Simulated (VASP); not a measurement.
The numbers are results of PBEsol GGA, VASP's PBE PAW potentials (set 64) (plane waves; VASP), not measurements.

VASP ran on this input.

### KPOINTS
```
k-points along high-symmetry lines
15
Line-mode
Reciprocal
  0.000000   0.000000   0.000000 ! GAMMA
  0.000000   0.500000   0.000000 ! X

  0.000000   0.500000   0.000000 ! X
  0.500000   0.500000   0.000000 ! M

  0.500000   0.500000   0.000000 ! M
  0.000000   0.000000   0.000000 ! GAMMA

  0.000000   0.000000   0.000000 ! GAMMA
  0.500000   0.500000   0.500000 ! R

  0.500000   0.500000   0.500000 ! R
  0.000000   0.500000   0.000000 ! X

  0.500000   0.500000   0.500000 ! R
  0.500000   0.500000   0.000000 ! M
```

### INCAR
```
! general
SYSTEM   =  FeCo
PREC     =  Accurate
ENCUT    =  400   ! plane-wave cut-off (eV)
LREAL    =  .FALSE.
LASPH    =  .TRUE.   ! aspherical one-centre terms
ICHARG   =  11

! electronic loop
EDIFF    =  1E-7   ! SCF stop (eV)
NELM     =  100
ALGO     =  Normal
LMAXMIX  =  4   ! l cut-off of mixed one-centre charges

! smearing
ISMEAR   =  0
SIGMA    =  0.05

! functional
GGA      =  PS   ! PBEsol

! spin
ISPIN    =  2
MAGMOM   =  1.8 2.7

! output
LWAVE    =  .FALSE.
LCHARG   =  .FALSE.
LORBIT   =  11
```

### POSCAR
```
FeCo
1.0
  2.7980310761   0.0000000000   0.0000000000
  0.0000000000   2.7980310761   0.0000000000
  0.0000000000   0.0000000000   2.7980310761
Co Fe
1 1
Direct
  0.0000000000   0.0000000000   0.0000000000
  0.5000000000   0.5000000000   0.5000000000
```

POTCAR, in this order: Co Fe (PBE.64 set). Program: vasp_std. Read from the step before: CHGCAR.

The run wrote:

### OSZICAR
```
       N       E                     dE             d eps       ncg     rms          rms(c)
DAV:   1     0.722116526138E+02    0.72212E+02   -0.64558E+03  5182   0.128E+03
DAV:   2    -0.144675837825E+02   -0.86679E+02   -0.81077E+02  5058   0.248E+02
DAV:   3    -0.164427184447E+02   -0.19751E+01   -0.19319E+01  5820   0.521E+01
DAV:   4    -0.164731980508E+02   -0.30480E-01   -0.30468E-01  7174   0.494E+00
DAV:   5    -0.164735124219E+02   -0.31437E-03   -0.31436E-03  5770   0.433E-01
DAV:   6    -0.164735292119E+02   -0.16790E-04   -0.16790E-04  7408   0.549E-02
DAV:   7    -0.164735294719E+02   -0.26002E-06   -0.25992E-06  4882   0.575E-03
DAV:   8    -0.164735294868E+02   -0.14883E-07   -0.15436E-07  3822   0.104E-03
   1 F= -.16473529E+02 E0= -.16471981E+02  d E =-.309689E-02  mag=     4.4213
```

OUTCAR:
```



 magnetization (x)

# of ion       s       p       d       tot
------------------------------------------
    1        0.002  -0.029   1.852   1.825
    2        0.003  -0.011   2.715   2.707
--------------------------------------------------
tot          0.005  -0.040   4.567   4.532
```
(Selected blocks of OUTCAR.)

OUTCAR:
```
 val. band max:        8.3049251506   @ k =   0.4643   0.5000   0.0000

 cond. band min:       8.3097254303   @ k =   0.4643   0.4643   0.0000



 spin component 1

 k-point     1 :       0.0000    0.0000    0.0000
  band No.  band energies     occupation
      1      -0.8693      1.00000
      2       2.8847      1.00000
      3       2.8847      1.00000
      4       5.3586      1.00000
      5       5.3586      1.00000
      6       5.3586      1.00000
      7       6.5991      1.00000
      8       6.5991      1.00000
      9       7.7415      1.00000
     10       7.7415      1.00000
     11       7.7415      1.00000
     12      17.8758      0.00000
     13      17.8758      0.00000
     14      17.8758      0.00000

 k-point     2 :       0.0000    0.0357    0.0000
  band No.  band energies     occupation
      1      -0.8422      1.00000
      2       2.8960      1.00000
      3       2.8960      1.00000
      4       5.3584      1.00000
      5       5.3584      1.00000
      6       5.3658      1.00000
      7       6.5875      1.00000
      8       6.6037      1.00000
      9       7.7191      1.00000
     10       7.7191      1.00000
     11       7.7338      1.00000
     12      17.6602      0.00000
     13      17.9265      0.00000
     14      17.9265      0.00000

 k-point     3 :       0.0000    0.0714    0.0000
  band No.  band energies     occupation
      1      -0.7613      1.00000
      2       2.9294      1.00000
      3       2.9304      1.00000
      4       5.3578      1.00000
      5       5.3578      1.00000
      6       5.3873      1.00000
      7       6.5528      1.00000
      8       6.6174      1.00000
      9       7.6539      1.00000
     10       7.6539      1.00000
     11       7.7105      1.00000
     12      17.0909      0.00000
     13      18.0771      0.00000
     14      18.0771      0.00000

 k-point     4 :       0.0000    0.1071    0.0000
...
```

The density is held fixed in this step, so its total energy and stress have no physical meaning.

The structure comes from a measured FeCo entry (Pm-3m) of the Crystallography Open Database, whose conditions weren't checked. It was relaxed first, which changed the volume by -6 %.
